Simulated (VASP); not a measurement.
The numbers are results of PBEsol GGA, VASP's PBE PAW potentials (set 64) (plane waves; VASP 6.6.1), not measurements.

VASP ran on this input.

### INCAR
```
SYSTEM = GaAs4B3
PREC = Accurate
ENCUT = 520
EDIFF = 1E-7
NELM = 100
ALGO = Normal
LREAL = .FALSE.
LASPH = .TRUE.
ISMEAR = 0
SIGMA = 0.05
GGA = PS
LMAXMIX = 4
LWAVE = .FALSE.
LCHARG = .FALSE.
LORBIT = 11
ICHARG = 11
```

File KPOINTS:
```
k-points along high-symmetry lines
12
Line-mode
Reciprocal
  0.000000   0.000000   0.000000 ! GAMMA
  0.000000   0.000000  -0.500000 ! T

  0.000000   0.000000  -0.500000 ! T
 -0.328125   0.328125  -0.500000 ! H_2

 -0.343750   0.328125  -0.187500 ! H_0
  0.000000   0.500000   0.500000 ! L

  0.000000   0.500000   0.500000 ! L
  0.000000   0.000000   0.000000 ! GAMMA

  0.000000   0.000000   0.000000 ! GAMMA
 -0.335938   0.335938   0.000000 ! S_0

 -0.335938   0.328125  -0.343750 ! S_2
 -0.500000   0.000000  -1.000000 ! F

 -0.500000   0.000000  -1.000000 ! F
  0.000000   0.000000   0.000000 ! GAMMA
```

File POSCAR:
```
GaAs4B3
1
    0.0000000000     2.4838704380     2.4838704380
    2.4838704380     0.0000000000     2.4838704380
   10.0745382205    10.0745382205    -0.1390564687
Ga As B
1 4 3
Direct
  0.0054294023   0.0054294023   0.9959279483
  0.2134614331   0.2134614331   0.0899039251
  0.2371563793   0.2371563793   0.3221327156
  0.2593943271   0.2593943271   0.5554542547
  0.2815637862   0.2815637862   0.7888271604
  0.9786476491   0.9786476491   0.2660142632
  0.0010956379   0.0010956379   0.4991782716
  0.0232513852   0.0232513852   0.7325614612
```

POTCAR, in this order: Ga_d As B (PBE.64 set). Program: vasp_std. Read from the step before: CHGCAR.

Output of the run:

**OUTCAR**
```
 ion  position               nearest neighbor table
   1  0.005  0.005  0.996-   2 2.31   2 2.31   2 2.31   5 2.43
   2  0.213  0.213  0.090-   6 2.06   1 2.31   1 2.31   1 2.31
   3  0.237  0.237  0.322-   7 2.07   6 2.13   6 2.13   6 2.13
   4  0.259  0.259  0.555-   8 2.07   7 2.13   7 2.13   7 2.13
   5  0.282  0.282  0.789-   8 2.13   8 2.13   8 2.13   1 2.43
   6  0.979  0.979  0.266-   2 2.06   3 2.13   3 2.13   3 2.13
   7  0.001  0.001  0.499-   3 2.07   4 2.13   4 2.13   4 2.13
   8  0.023  0.023  0.733-   4 2.07   5 2.13   5 2.13   5 2.13
  LATTYP: Found a trigonal (rhomboedric) cell.
 ALAT       =    11.8876344951
 COS(alpha) =     0.9563416830
 Subroutine PRICEL returns:
 Original cell was already a primitive cell.
 Subroutine GETGRP returns: Found  6 space group operations
The static configuration has the point symmetry C_3v.
The dynamic configuration has the point symmetry C_3v.
 Subroutine INISYM returns: Found  6 space group operations
   k-points           NKPTS =     84   k-points in BZ     NKDIM =     84   number of bands    NBANDS=     26
   number of dos      NEDOS =    301   number of ions     NIONS =      8
   total plane-waves  NPLWV =  84672
   dimension x,y,z NGX =    28 NGY =   28 NGZ =  108
   dimension x,y,z NGXF=    56 NGYF=   56 NGZF=  216
   ions per type =               1   4   3
   PREC   = accura    normal or accurate (medium, high low for compatibility)
...
```

### OSZICAR
```
       N       E                     dE             d eps       ncg     rms          rms(c)
DAV:   1     0.283821130925E+03    0.28382E+03   -0.18730E+04  4540   0.177E+03
DAV:   2     0.416585362087E+01   -0.27966E+03   -0.27144E+03  4734   0.392E+02
DAV:   3    -0.346895339065E+02   -0.38855E+02   -0.37383E+02  5594   0.116E+02
DAV:   4    -0.364448201783E+02   -0.17553E+01   -0.17174E+01  5668   0.231E+01
DAV:   5    -0.364886925493E+02   -0.43872E-01   -0.43448E-01  6038   0.325E+00
DAV:   6    -0.364900036530E+02   -0.13111E-02   -0.13084E-02  6626   0.539E-01
DAV:   7    -0.364900271674E+02   -0.23514E-04   -0.23497E-04  6090   0.543E-02
DAV:   8    -0.364900277971E+02   -0.62971E-06   -0.62987E-06  6288   0.830E-03
DAV:   9    -0.364900278255E+02   -0.28404E-07   -0.28275E-07  4716   0.116E-03
   1 F= -.36490028E+02 E0= -.36485314E+02  d E =-.942800E-02
```

OUTCAR:
```
 val. band max:        6.5588833178   @ k =   0.0000   0.0000  -0.1818

 cond. band min:       6.5696182256   @ k =   0.0000   0.0000  -0.1364



 k-point     1 :       0.0000    0.0000    0.0000
  band No.  band energies     occupation
      1      -9.4310      2.00000
      2      -9.2654      2.00000
      3      -9.2422      2.00000
      4      -9.2422      2.00000
      5      -9.1360      2.00000
      6      -9.1360      2.00000
      7      -8.5015      2.00000
      8      -8.0482      2.00000
      9      -6.6449      2.00000
     10      -2.9311      2.00000
     11       0.2739      2.00000
     12       0.7227      2.00000
     13       3.4092      2.00000
     14       3.4092      2.00000
     15       3.9402      2.00000
     16       3.9402      2.00000
     17       4.6240      2.00000
     18       4.6240      2.00000
     19       5.1825      2.00000
     20       6.5853      0.51437
     21       6.5854      0.51375
     22       7.0581      0.00000
     23       7.4703      0.00000
     24       7.9427      0.00000
     25       8.0421      0.00000
     26       8.4837      0.00000

 k-point     2 :       0.0000    0.0000   -0.0455
  band No.  band energies     occupation
      1      -9.4306      2.00000
      2      -9.2646      2.00000
      3      -9.2422      2.00000
      4      -9.2422      2.00000
      5      -9.1360      2.00000
      6      -9.1360      2.00000
      7      -8.5114      2.00000
      8      -8.0351      2.00000
      9      -6.6516      2.00000
     10      -2.9205      2.00000
     11       0.1743      2.00000
     12       0.8259      2.00000
     13       3.4095      2.00000
     14       3.4095      2.00000
     15       3.9393      2.00000
     16       3.9393      2.00000
     17       4.6252      2.00000
     18       4.6252      2.00000
     19       5.1567      2.00000
     20       6.5835      0.54876
     21       6.5835      0.54811
     22       7.0583      0.00000
     23       7.4688      0.00000
...
```

The density is held fixed in this step, so its total energy and stress have no physical meaning. The lines "val. band max" and "cond. band min" don't show a gap: bands 20 and 21 cross the Fermi level and are partly filled, so PBEsol makes this structure a metal.

The structure was generated: GaAs4B3 was put into an ordered model structure (R3m), which need not be its known phase. It was relaxed first.
